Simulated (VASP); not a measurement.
VASP input:

**KPOINTS**
```
Automatic
0
Gamma
  7 7 2
```

File POSCAR:
```
Tb
1
    3.6410980000     0.0000000000     0.0000000000
   -1.8205490000     3.1532830000     0.0000000000
    0.0000000000     0.0000000000    11.7152560000
Tb
4
Direct
  0.0074650000  -0.0086130000   0.0014030000
  0.0100040000   0.0171540000   0.4996370000
  0.3230020000   0.6719510000   0.2477710000
  0.6595290000   0.3195080000   0.7511890000
```

INCAR:
```
! general
SYSTEM  = Tb
PREC    = Accurate
ENCUT   = 300
LREAL   = F
LASPH   = T

! electronic loop
EDIFF   = 1E-6
NELM    = 100
ALGO    = Normal
LMAXMIX = 6

! smearing
ISMEAR  = -1
SIGMA   = 0.1

! functional
GGA     = PE

! spin
ISPIN   = 2
MAGMOM  = 4*6.0

! ions
ISIF    = 2

! output
LWAVE   = F
LCHARG  = F
LORBIT  = 11
```

POTCAR, in this order: Tb (PBE.64 set). Program: vasp_std.

Task: Translate this PBE calculation to the unnamed code.

Result: One equivalent input (not run):
Unnamed-code input:
```yaml
crystal:
  lattice:
    - [3.6410980, 0.0000000, 0.0000000]
    - [-1.8205490, 3.1532830, 0.0000000]
    - [0.0000000, 0.0000000, 11.7152560]
  atoms:
    - { symbol: Tb, position: [0.0074650, -0.0086130, 0.0014030], spin: 6 }
    - { symbol: Tb, position: [0.0100040, 0.0171540, 0.4996370], spin: 6 }
    - { symbol: Tb, position: [0.3230020, 0.6719510, 0.2477710], spin: 6 }
    - { symbol: Tb, position: [0.6595290, 0.3195080, 0.7511890], spin: 6 }
kpoints:
  mp_grid: { grid: [7, 7, 2] }
hamiltonian:
  xc: pbe
  pseudopotentials: { kind: paw }
magnetization: { spin_polarized: true }
scf:
  occupations: { method: fermi_dirac, width: 0.1 }
  max_iter: 100
output: { forces: true, stress: true, eigenvalues: true }
```
Limits of the translation: each code has its own PAW files, so the cut-off isn't converted (ENCUT is set for VASP's; basis.ecutwfc is left out, and the unnamed code then takes the one that its files recommend); the unnamed code stops its SCF on the density residual and VASP on the energy change (EDIFF).

The structure was generated: Tb was put into an ordered model structure, which need not be its known phase. The cell was not relaxed at this level, atoms are displaced from their ideal sites.
